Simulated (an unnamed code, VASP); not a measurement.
# Cross-check of WS2 between VASP and the unnamed code

Aim: how closely do two programs agree when they are given the same cell, functional and k mesh? The cell is taken from a series of runs on this material, whose earlier steps may have relaxed, scaled, displaced or heated it; both programs get it as it stands.

Program: the unnamed code. Level of theory: plane waves, with VASP 6.6.1 beside it; PBEsol. Results are calculated unless marked as measured.

### 1. The starting structure

The cell holds 3 atoms: 1 W and 2 S. Its edges and angles: a = 3.144 Å, b = 3.215 Å, c = 29.504 Å, α = 90.0°, β = 90.0°, γ = 119.3°. Vacuum lies along c.

Coordinates:

```
W S
1.0
     3.14434    0.00000    0.00000
    -1.57217    2.80477    0.00000
     0.00000    0.00000   29.50400
W S
1 2
Direct
  0.00000 0.00000 0.33894
  0.32964 0.65927 0.39194
  0.67036 0.34073 0.28594
```

### 2. VASP: zone-centre phonons, PBEsol

Second derivatives magnify differences that forces hide, and they need a tight electronic threshold.

Lines of VASP's logs that name or quote its potential files are left out.

Contents of INCAR:

```
SYSTEM = WS2
PREC = Accurate
ENCUT = 600
EDIFF = 1E-08
NELM = 120
ISMEAR = 1
SIGMA = 0.2
LREAL = .FALSE.
ALGO = Normal
GGA = PS
NBANDS = 15
LASPH = .TRUE.
LORBIT = 11
LWAVE = .FALSE.
LCHARG = .FALSE.
ISIF = 2
IBRION = 8
GGA_COMPAT = .FALSE.
NELMDL = -8
KPAR = 2
```

Contents of POSCAR:

```
WS2
1.0
    3.1443413190      0.0000000000      0.0000000000
   -1.5721706595      2.8047718443      0.0000000000
    0.0000000000      0.0000000000     29.5040000000
W S
1 2
Direct
    0.0000000000      0.0000000000      0.3389370933
    0.3296373808      0.6592747615      0.3919376220
    0.6703626192      0.3407252385      0.2859365646
```

Contents of KPOINTS:

```
Automatic mesh
0
Gamma
15 15 1
0 0 0
```

The projector-augmented-wave data sets are W and S (PBE family, release 64).

Run with:

```console
> mpirun -np 2 vasp_std
```

Numbers of over 12 decimals in the logs are rounded to 6 here.

The log of the run:

```text
[banner, memory and clock lines left out]
running    2 mpi-ranks, on    1 nodes
 distrk:  each k-point on    1 cores,    2 groups
 distr:  one band on    1 cores,    1 groups

 POSCAR found type information on POSCAR W S
 POSCAR found :  2 types and       3 ions
|                                                                             |
|               ----> ADVICE to this user running VASP <----                  |
|                                                                             |
|     You enforced a specific xc type in the INCAR file but a different       |
|     [... a line on the potential file left out ...]
|     I HOPE YOU KNOW WHAT YOU ARE DOING!                                     |
|                                                                             |

 LDA part: xc-table for (Slater+PW92), standard interpolation
 POSCAR, INCAR and KPOINTS ok, starting setup
 FFT: planning ... GRIDC
 FFT: planning ... GRID_SOFT
 FFT: planning ... GRID
 WAVECAR not read
 entering main loop
       N       E                     dE             d eps       ncg     rms          rms(c)
DAV:   1     0.145595574954E+03    0.14560E+03   -0.60595E+03  1920   0.943E+02
DAV:   2    -0.603983125331E+01   -0.15164E+03   -0.14170E+03  3345   0.166E+02
DAV:   3    -0.254113492589E+02   -0.19372E+02   -0.19178E+02  2641   0.748E+01
DAV:   4    -0.258452433844E+02   -0.43389E+00   -0.43098E+00  2673   0.139E+01
DAV:   5    -0.258554186333E+02   -0.10175E-01   -0.10171E-01  2732   0.205E+00
DAV:   6    -0.258557926130E+02   -0.37398E-03   -0.37397E-03  2709   0.403E-01
DAV:   7    -0.258558084544E+02   -0.15841E-04   -0.15841E-04  2778   0.771E-02
DAV:   8    -0.258558091459E+02   -0.69150E-06   -0.69159E-06  2745   0.158E-02    0.271E+01
DAV:   9    -0.246413421783E+02    0.12145E+01   -0.38263E+00  2929   0.141E+01    0.120E+01
DAV:  10    -0.245350330145E+02    0.10631E+00   -0.18725E+00  2437   0.105E+01    0.651E+00
DAV:  11    -0.243704302806E+02    0.16460E+00   -0.29040E-01  2445   0.465E+00    0.982E-01
DAV:  12    -0.243706275737E+02   -0.19729E-03   -0.51518E-02  2720   0.151E+00    0.415E-01
DAV:  13    -0.243686255607E+02    0.20020E-02   -0.74709E-03  2601   0.655E-01    0.199E-01
DAV:  14    -0.243685498239E+02    0.75737E-04   -0.80313E-04  2550   0.224E-01    0.722E-02
[...]
DAV:  24    -0.243687566168E+02   -0.45694E-05   -0.16596E-07  2415   0.118E-03    0.372E-04
DAV:  25    -0.243687578419E+02   -0.12251E-05   -0.14895E-08  2284   0.511E-04    0.154E-04
DAV:  26    -0.243687587725E+02   -0.93062E-06   -0.17658E-08  1967   0.451E-04    0.171E-04
DAV:  27    -0.243687590145E+02   -0.24194E-06   -0.24526E-09  2131   0.251E-04    0.998E-05
DAV:  28    -0.243687590458E+02   -0.31313E-07    0.50844E-10  2115   0.136E-04    0.115E-04
DAV:  29    -0.243687590735E+02   -0.27705E-07    0.70533E-10  1793   0.562E-05    0.373E-05
DAV:  30    -0.243687590914E+02   -0.17925E-07    0.72700E-10  1772   0.507E-05    0.158E-05
DAV:  31    -0.243687590952E+02   -0.38226E-08    0.81055E-10  1744   0.296E-05
   1 F= -.24368759E+02 E0= -.24369004E+02  d E =0.734012E-03
 Linear response reoptimize wavefunctions to high precision
DAV:   1    -0.243687590960E+02   -0.80763E-09    0.83291E-10  1786   0.122E-05
DAV:   2    -0.243687590960E+02    0.18190E-11    0.83453E-10  1723   0.536E-06
 Linear response DOF=           6
 Linear response progress:
  Degree of freedom:   1/  6
       N       E                     dE             d eps       ncg     rms          rms(c)
RMM:   1    -0.112789144701E+00   -0.11279E+00   -0.10027E-01  3634   0.181E+00
RMM:   2    -0.109478046721E+00    0.33111E-02   -0.39425E-03  3075   0.378E-01    0.135E-01
RMM:   3    -0.108984390417E+00    0.49366E-03   -0.31959E-04  3096   0.944E-02    0.763E-02
RMM:   4    -0.108865655329E+00    0.11874E-03   -0.29004E-04  3068   0.102E-01    0.111E-02
RMM:   5    -0.108886682701E+00   -0.21027E-04   -0.38176E-06  3387   0.149E-02    0.360E-03
RMM:   6    -0.108893761906E+00   -0.70792E-05   -0.14855E-06  3322   0.340E-03    0.105E-03
RMM:   7    -0.108895057115E+00   -0.12952E-05    0.17721E-07  3404   0.102E-03    0.392E-04
RMM:   8    -0.108894659683E+00    0.39743E-06   -0.49307E-08  3446   0.621E-04    0.964E-05
RMM:   9    -0.108894519303E+00    0.14038E-06    0.29745E-08  3500   0.182E-04    0.510E-05
RMM:  10    -0.108894361812E+00    0.15749E-06   -0.44394E-09  3465   0.708E-05    0.809E-06
RMM:  11    -0.108894369428E+00   -0.76166E-08    0.56909E-09  3619   0.179E-05    0.317E-06
 first order change of Fermi-energy  -0.32681E-02
 force on displaced ion       1 direction 1 : -10.169   0.000   0.000
 Linear response progress:
  Degree of freedom:   2/  6
       N       E                     dE             d eps       ncg     rms          rms(c)
RMM:   1    -0.112348894507E+00   -0.11235E+00   -0.98054E-02  3656   0.181E+00
RMM:   2    -0.109256446938E+00    0.30924E-02   -0.37123E-03  3110   0.385E-01    0.134E-01
RMM:   3    -0.108860716094E+00    0.39573E-03   -0.29150E-04  3129   0.913E-02    0.763E-02
RMM:   4    -0.108797623064E+00    0.63093E-04   -0.25472E-04  3121   0.967E-02    0.110E-02
RMM:   5    -0.108811010865E+00   -0.13388E-04   -0.73225E-06  3459   0.155E-02    0.631E-03
RMM:   6    -0.108822189599E+00   -0.11179E-04    0.95433E-08  3321   0.538E-03    0.143E-03
[...]
first order change of Fermi-energy   0.10840E-01
 force on displaced ion       1 direction 2 :  -0.000  -8.585   0.747
 Linear response progress:
  Degree of freedom:   3/  6
       N       E                     dE             d eps       ncg     rms          rms(c)
RMM:   1    -0.167002796888E+00   -0.16700E+00   -0.12134E-01  4189   0.202E+00
RMM:   2    -0.155315416392E+00    0.11687E-01   -0.71428E-03  3045   0.570E-01    0.209E-01
RMM:   3    -0.154522720073E+00    0.79270E-03   -0.64487E-04  3263   0.147E-01    0.121E-01
RMM:   4    -0.154390329100E+00    0.13239E-03   -0.56512E-04  3180   0.130E-01    0.348E-02
RMM:   5    -0.154475376995E+00   -0.85048E-04   -0.20890E-05  3353   0.262E-02    0.172E-02
RMM:   6    -0.154534861353E+00   -0.59484E-04   -0.79463E-06  3279   0.154E-02    0.651E-03
RMM:   7    -0.154516793331E+00    0.18068E-04   -0.45569E-07  3367   0.419E-03    0.223E-03
RMM:   8    -0.154518747492E+00   -0.19542E-05   -0.44087E-08  3371   0.111E-03    0.620E-04
RMM:   9    -0.154517636913E+00    0.11106E-05   -0.12652E-08  3453   0.472E-04    0.178E-04
RMM:  10    -0.154517267579E+00    0.36933E-06    0.25618E-09  3442   0.154E-04    0.105E-04
RMM:  11    -0.154517031617E+00    0.23596E-06   -0.96844E-09  3393   0.274E-04    0.500E-05
RMM:  12    -0.154517038457E+00   -0.68408E-08   -0.17901E-08  3597   0.894E-05    0.383E-05
 first order change of Fermi-energy   0.12371E-02
 force on displaced ion       1 direction 3 :   0.000   0.747 -25.770
 Linear response progress:
  Degree of freedom:   4/  6
       N       E                     dE             d eps       ncg     rms          rms(c)
RMM:   1    -0.931956925611E-01   -0.93196E-01    0.49977E-03  8103   0.207E+00
RMM:   2    -0.924198257315E-01    0.77587E-03   -0.23895E-03  5558   0.381E-01    0.125E-01
RMM:   3    -0.926724345659E-01   -0.25261E-03   -0.16586E-04  5503   0.738E-02    0.704E-02
RMM:   4    -0.929900109878E-01   -0.31758E-03   -0.91411E-05  5695   0.501E-02    0.130E-02
RMM:   5    -0.929321703005E-01    0.57841E-04   -0.45972E-06  6047   0.125E-02    0.477E-03
RMM:   6    -0.929139602580E-01    0.18210E-04   -0.41528E-07  6120   0.345E-03    0.260E-03
RMM:   7    -0.929174916816E-01   -0.35314E-05   -0.14805E-09  6224   0.829E-04    0.165E-03
RMM:   8    -0.929230232745E-01   -0.55316E-05   -0.41683E-08  5913   0.877E-04    0.342E-04
RMM:   9    -0.929226797766E-01    0.34350E-06    0.33180E-08  6346   0.200E-04    0.197E-04
RMM:  10    -0.929221973763E-01    0.48240E-06    0.12722E-08  6195   0.681E-05    0.516E-05
RMM:  11    -0.929221026482E-01    0.94728E-07    0.67373E-09  6391   0.387E-05    0.631E-06
RMM:  12    -0.929221074091E-01   -0.47608E-08    0.29809E-08  6525   0.192E-05    0.389E-06
 first order change of Fermi-energy   0.15435E-02
 force on displaced ion       2 direction 1 :  -7.055   0.037  -0.002
 Linear response progress:
  Degree of freedom:   5/  6
       N       E                     dE             d eps       ncg     rms          rms(c)
RMM:   1    -0.948614675362E-01   -0.94861E-01    0.45723E-03  4573   0.209E+00
RMM:   2    -0.937687147981E-01    0.10928E-02   -0.25357E-03  3137   0.390E-01    0.131E-01
RMM:   3    -0.940192434387E-01   -0.25053E-03   -0.19652E-04  3123   0.782E-02    0.734E-02
RMM:   4    -0.943436915875E-01   -0.32445E-03   -0.11573E-04  3236   0.536E-02    0.144E-02
RMM:   5    -0.942926328386E-01    0.51059E-04   -0.29042E-06  3442   0.134E-02    0.707E-03
RMM:   6    -0.942639603312E-01    0.28673E-04   -0.26130E-06  3364   0.563E-03    0.279E-03
RMM:   7    -0.942643686922E-01   -0.40836E-06    0.16642E-07  3479   0.108E-03    0.198E-03
RMM:   8    -0.942746346532E-01   -0.10266E-04   -0.27914E-07  3197   0.133E-03    0.416E-04
RMM:   9    -0.942741922516E-01    0.44240E-06   -0.18824E-08  3500   0.326E-04    0.190E-04
RMM:  10    -0.942737620728E-01    0.43018E-06   -0.60038E-09  3551   0.680E-05    0.817E-05
RMM:  11    -0.942733407044E-01    0.42137E-06    0.75382E-10  3439   0.803E-05    0.250E-05
RMM:  12    -0.942733360941E-01    0.46103E-08   -0.46524E-08  3638   0.258E-05    0.927E-06
 first order change of Fermi-energy   0.14717E-01
 force on displaced ion       2 direction 2 :   0.000  -6.581   0.223
 Linear response progress:
  Degree of freedom:   6/  6
       N       E                     dE             d eps       ncg     rms          rms(c)
RMM:   1    -0.159918728152E+00   -0.15992E+00    0.20730E-02  4626   0.217E+00
RMM:   2    -0.156860912034E+00    0.30578E-02   -0.34953E-03  3119   0.441E-01    0.347E-01
RMM:   3    -0.156852284938E+00    0.86271E-05   -0.44122E-04  3252   0.126E-01    0.246E-01
RMM:   4    -0.157093051588E+00   -0.24077E-03   -0.36527E-04  3218   0.909E-02    0.617E-02
RMM:   5    -0.157028312216E+00    0.64739E-04   -0.15765E-04  3195   0.615E-02    0.220E-02
RMM:   6    -0.157006480505E+00    0.21832E-04   -0.50999E-06  3346   0.140E-02    0.539E-03
RMM:   7    -0.157001323135E+00    0.51574E-05   -0.79276E-08  3454   0.301E-03    0.316E-03
RMM:   8    -0.157003314255E+00   -0.19911E-05    0.20220E-07  3440   0.812E-04    0.171E-03
RMM:   9    -0.157006434499E+00   -0.31202E-05    0.18797E-07  3407   0.649E-04    0.234E-04
RMM:  10    -0.157006250785E+00    0.18371E-06    0.21219E-07  3512   0.193E-04    0.171E-04
RMM:  11    -0.157006424419E+00   -0.17363E-06    0.17818E-07  3509   0.148E-04    0.440E-05
RMM:  12    -0.157006681503E+00   -0.25708E-06    0.12640E-07  3530   0.517E-05    0.240E-05
RMM:  13    -0.157007395257E+00   -0.71375E-06    0.27157E-07  3657   0.125E-04    0.189E-05
RMM:  14    -0.157007549832E+00   -0.15458E-06    0.20745E-07  3746   0.454E-05    0.110E-05
RMM:  15    -0.157007716933E+00   -0.16710E-06    0.22616E-07  3708   0.466E-05    0.984E-06
RMM:  16    -0.157007703272E+00    0.13662E-07    0.27298E-07  3758   0.275E-05    0.285E-06
RMM:  17    -0.157007688033E+00    0.15239E-07    0.19534E-07  3644   0.176E-05    0.144E-06
RMM:  18    -0.157007684449E+00    0.35842E-08    0.20044E-07  3386   0.139E-05    0.114E-06
RMM:  19    -0.157007684960E+00   -0.51139E-09    0.20632E-07  3244   0.125E-05    0.574E-07
RMM:  20    -0.157007684379E+00    0.58125E-09    0.20690E-07  2950   0.111E-05    0.321E-07
RMM:  21    -0.157007684144E+00    0.23503E-09    0.20633E-07  2683   0.104E-05    0.246E-07
RMM:  22    -0.157007683855E+00    0.28882E-09    0.20630E-07  2858   0.105E-05    0.930E-08
 first order change of Fermi-energy  -0.44945E+00
 force on displaced ion       2 direction 3 :   0.000   0.196 -14.716
 Linear response finished
```

Hardware: 2 MPI ranks of Intel Xeon Platinum 8375C at 2.90GHz (Ice Lake), shared host.

Parts of OUTCAR (step 2):

```text
ion  position               nearest neighbor table
   1  0.000  0.000  0.339-   3 2.41   2 2.41   3 2.41   2 2.41   3 2.42   2 2.42
   2  0.330  0.659  0.392-   1 2.41   1 2.41   1 2.42
   3  0.670  0.341  0.286-   1 2.41   1 2.41   1 2.42

  LATTYP: Found a base centered orthorhombic cell.
 ALAT       =     3.1443413190
 B/A-ratio  =     1.7840123318
 C/A-ratio  =     9.3832052588

 Subroutine GETGRP returns: Found  4 space group operations
 (whereof  2 operations were pure point group operations)

The static configuration has the point symmetry C_1h.
 The point group associated with its full space group is C_2h.

 Found     64 irreducible k-points:

   k-points           NKPTS =     64   k-points in BZ     NKDIM =     64   number of bands    NBANDS=     15

   dimension x,y,z NGX =    28 NGY =   28 NGZ =  240
   dimension x,y,z NGXF=    56 NGYF=   56 NGZF=  480

   ENCUT  =  600.0 eV  44.10 Ry    6.64 a.u.   6.28  6.42 58.93*2*pi/ulx,y,z

   NELECT =      18.0000    total number of electrons

 k-points in reciprocal lattice and weights: Automatic mesh
   0.00000000  0.00000000  0.00000000       0.004
   0.06666667  0.00000000  0.00000000       0.018
   0.13333333  0.00000000  0.00000000       0.018
   0.20000000 -0.00000000  0.00000000       0.018
   0.26666667  0.00000000  0.00000000       0.018
   0.33333333  0.00000000  0.00000000       0.018
   0.40000000  0.00000000  0.00000000       0.018
   0.46666667 -0.00000000  0.00000000       0.018
   0.00000000  0.06666667  0.00000000       0.009
[...]
0.00000000  0.46666667  0.00000000       0.009
   0.06666667  0.46666667  0.00000000       0.009

 average (electrostatic) potential at core
       1 -48.8616       2 -94.8241       3 -94.8241

  Total       -0.0343089     -1.7258518     -0.0741568      0.0000000      0.0049862      0.0000000
  in kB       -0.2112562    -10.6268846     -0.4566186      0.0000000      0.0307024      0.0000000
  external PRESSURE =      -3.7649198 kB  Pullay stress =       0.0000000 kB

  energy-cutoff  :      600.00
  volume of cell :      260.20
      direct lattice vectors                 reciprocal lattice vectors
     3.144341319  0.000000000  0.000000000     0.318031632  0.178267620  0.000000000
    -1.572170660  2.804771844  0.000000000     0.000000000  0.356535239  0.000000000
     0.000000000  0.000000000 29.504000000     0.000000000  0.000000000  0.033893709

 POSITION                                       TOTAL-FORCE (eV/Angst)
 -----------------------------------------------------------------------------------
      0.00000      0.00000     10.00000         0.000000     -0.000000     -0.000000
      0.00000      1.84912     11.56373        -0.000000      0.001545     -0.021188
      1.57217      0.95566      8.43627         0.000000     -0.001545      0.021188
 -----------------------------------------------------------------------------------
    total drift:                               -0.000000     -0.000000      0.000008

 Eigenvectors and eigenvalues of the dynamical matrix
 ----------------------------------------------------

   1 f  =   11.520107 THz    72.382968 2PiTHz  384.269412 cm-1    47.643314 meV
             X         Y         Z           dx          dy          dz
      0.000000  0.000000 10.000000    -0.000000    0.021883   -0.507915
      0.000000  1.849115 11.563728    -0.000000   -0.026712    0.608324
      1.572171  0.955657  8.436272     0.000000   -0.026712    0.608324

   2 f  =   11.226928 THz    70.540872 2PiTHz  374.490022 cm-1    46.430824 meV
             X         Y         Z           dx          dy          dz
      0.000000  0.000000 10.000000    -0.000000   -0.000000    0.000000
      0.000000  1.849115 11.563728    -0.000000   -0.003845    0.707096
      1.572171  0.955657  8.436272     0.000000    0.003845   -0.707096

   3 f  =    8.297679 THz    52.135856 2PiTHz  276.780786 cm-1    34.316428 meV
             X         Y         Z           dx          dy          dz
      0.000000  0.000000 10.000000    -0.000000   -0.000000   -0.000000
      0.000000  1.849115 11.563728     0.707107   -0.000000    0.000000
      1.572171  0.955657  8.436272    -0.707107    0.000000   -0.000000

   4 f  =    8.221642 THz    51.658098 2PiTHz  274.244448 cm-1    34.001963 meV
             X         Y         Z           dx          dy          dz
      0.000000  0.000000 10.000000     0.000000   -0.000000   -0.000000
      0.000000  1.849115 11.563728    -0.000000   -0.707096   -0.003845
      1.572171  0.955657  8.436272     0.000000    0.707096    0.003845

   5 f  =    7.226003 THz    45.402315 2PiTHz  241.033512 cm-1    29.884333 meV
             X         Y         Z           dx          dy          dz
      0.000000  0.000000 10.000000     0.508806   -0.000000   -0.000000
      0.000000  1.849115 11.563728    -0.608735    0.000000    0.000000
      1.572171  0.955657  8.436272    -0.608735    0.000000   -0.000000

   6 f  =    6.630784 THz    41.662445 2PiTHz  221.179149 cm-1    27.422707 meV
             X         Y         Z           dx          dy          dz
      0.000000  0.000000 10.000000    -0.000000   -0.508052   -0.021583
      0.000000  1.849115 11.563728     0.000000    0.608267    0.026838
      1.572171  0.955657  8.436272     0.000000    0.608267    0.026838

   7 f/i=    0.002215 THz     0.013916 2PiTHz    0.073879 cm-1     0.009160 meV
             X         Y         Z           dx          dy          dz
      0.000000  0.000000 10.000000     0.860881   -0.000000   -0.000000
      0.000000  1.849115 11.563728     0.359780   -0.000000   -0.000000
      1.572171  0.955657  8.436272     0.359780   -0.000000   -0.000000

   8 f/i=    0.003640 THz     0.022874 2PiTHz    0.121434 cm-1     0.015056 meV
             X         Y         Z           dx          dy          dz
      0.000000  0.000000 10.000000    -0.000000   -0.736326   -0.446544
      0.000000  1.849115 11.563728    -0.000000   -0.307193   -0.186664
      1.572171  0.955657  8.436272    -0.000000   -0.307193   -0.186664

   9 f/i=    0.005578 THz     0.035047 2PiTHz    0.186060 cm-1     0.023068 meV
             X         Y         Z           dx          dy          dz
      0.000000  0.000000 10.000000    -0.000000   -0.446349    0.736312
      0.000000  1.849115 11.563728    -0.000000   -0.186897    0.307210
      1.572171  0.955657  8.436272    -0.000000   -0.186897    0.307210

 ELASTIC MODULI CONTR FROM IONIC RELAXATION (kBar)
 Direction    XX          YY          ZZ          XY          YZ          ZX
 --------------------------------------------------------------------------------
 XX        -223.2193   -112.6730   -286.0316     -0.0000    127.6342      0.0000
 YY        -112.6730   -210.6880   -286.5016      0.0000   -111.1397     -0.0000
 ZZ        -286.0316   -286.5016   -497.8390     -0.0000      1.3295      0.0000
 XY          -0.0000      0.0000     -0.0000    -51.6466      0.0000    111.8007
 YZ         127.6342   -111.1397      1.3295      0.0000   -273.3701     -0.0000
 ZX           0.0000     -0.0000      0.0000    111.8007     -0.0000   -242.0179
 --------------------------------------------------------------------------------
```

This run has no spin polarisation, so a moment on W, if there is one, isn't seen. The data set W keeps the semicore shell frozen, which is cheaper and a little less accurate.

(Part 1 of 2 ends here.)

[Lines on the potential files, build, host, timing and source positions are cut from VASP's logs without a mark.]

[Logs are printed without paths, hosts, clocks, repeated set-up lines and the standing remarks that a program may print on its own settings, such as how far it seeks lower states.]

[Hosts, paths, dates, database ids (printed as entryN), source tags and the programs' standing remarks are cut or masked in the printed files.]

[VASP runs that did not converge can be left out without a line of their own.]
